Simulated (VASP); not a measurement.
Given:

```
SrSe
1.0
    0.00000     3.06649     3.06649
    3.06649     0.00000     3.06649
    3.06649     3.06649     0.00000
Sr Se
1 1
Direct
  0.00000   0.00000   0.00000
  0.50000   0.50000   0.50000
```

Method: LDA (Ceperley-Alder, Perdew-Zunger), VASP's LDA PAW potentials (set 64) (plane waves; VASP). Settings: 520 eV cut-off, Gaussian smearing of 0.050 eV, potentials Sr_sv Se.

Give the energies of bands 6 to 11 at the high-symmetry points, in eV from the valence-band maximum.

| band | Γ | X | U | L | W |
|---|---|---|---|---|---|
| 6 | 0.00 | -1.75 | -1.70 | -2.92 | -1.55 |
| 7 | 0.00 | -0.60 | -1.60 | -1.25 | -1.42 |
| 8 | 0.00 | -0.60 | -0.95 | -1.25 | -1.42 |
| 9 | 2.99 | 1.88 | 3.22 | 4.67 | 4.45 |
| 10 | 3.81 | 5.32 | 6.31 | 6.01 | 4.45 |
| 11 | 3.81 | 5.89 | 6.46 | 6.38 | 5.93 |

The gap is indirect, 1.88 eV, from the valence maximum at Γ to the conduction minimum at X.

The compound is SrSe in the rock salt structure. It was relaxed first, which changed the volume by -5 %.
